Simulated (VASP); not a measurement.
Level of theory: r2SCAN meta-GGA, VASP's PBE PAW potentials (set 64) (plane waves; VASP).

VASP input:

**INCAR**
```
SYSTEM = Ba
PREC = Accurate
ENCUT = 400
EDIFF = 1E-6
NELM = 100
ALGO = Normal
LREAL = .FALSE.
LASPH = .TRUE.
ISMEAR = 1
SIGMA = 0.1
METAGGA = R2SCAN
LMIXTAU = .TRUE.
LMAXMIX = 4
LWAVE = .FALSE.
LCHARG = .FALSE.
IBRION = 2
ISIF = 3
NSW = 60
EDIFFG = -0.01
```

**POSCAR**
```
Ba
1
    4.4809250000     0.0000000000     0.0000000000
   -2.2404630000     3.8805950000     0.0000000000
    0.0000000000     0.0000000000     7.2752030000
Ba
2
Direct
  0.3333330000   0.6666670000   0.2500000000
  0.6666670000   0.3333330000   0.7500000000
```

**KPOINTS**
```
K-points
0
Gamma
  9 9 5
```

POTCAR, in this order: Ba_sv (PBE.64 set). Program: vasp_std.

Energy and stress use the plane-wave basis of the starting cell. Unless said otherwise, spin-orbit coupling is left out, though it shifts the bands of the heavy elements here.

### Question
Predict the energy per atom (σ→0), volume per atom, band gap (on the k-mesh).

### Answer

```json
{
 "energy per atom (σ→0)": "-26.403 eV/atom",
 "band gap (on the k-mesh)": "none (metal, semimetal or under 0.01 eV)",
 "volume_per_atom": "66.14 Å^3/atom"
}
```

### OSZICAR
```
...
DAV:   3    -0.528055595911E+02    0.69030E-04   -0.12196E-03  1074   0.223E-01    0.149E-02
DAV:   4    -0.528056064499E+02   -0.46859E-04   -0.13635E-04  1106   0.732E-02    0.845E-03
DAV:   5    -0.528056140146E+02   -0.75647E-05   -0.15188E-05  1200   0.280E-02    0.579E-03
DAV:   6    -0.528056171711E+02   -0.31565E-05   -0.33060E-06   822   0.122E-02    0.307E-03
DAV:   7    -0.528056203988E+02   -0.32277E-05   -0.10835E-06   528   0.882E-03    0.134E-03
DAV:   8    -0.528056189409E+02    0.14579E-05   -0.19701E-06   726   0.105E-02    0.104E-03
DAV:   9    -0.528056197017E+02   -0.76071E-06   -0.30174E-07   510   0.449E-03
   6 F= -.52805620E+02 E0= -.52806521E+02  d E =-.653728E-04
```

The structure was generated: Ba was put into the hcp type (P6_3/mmc), which need not be its known phase. This run relaxes it. Symmetry was kept, so distortions that lower it aren't found.
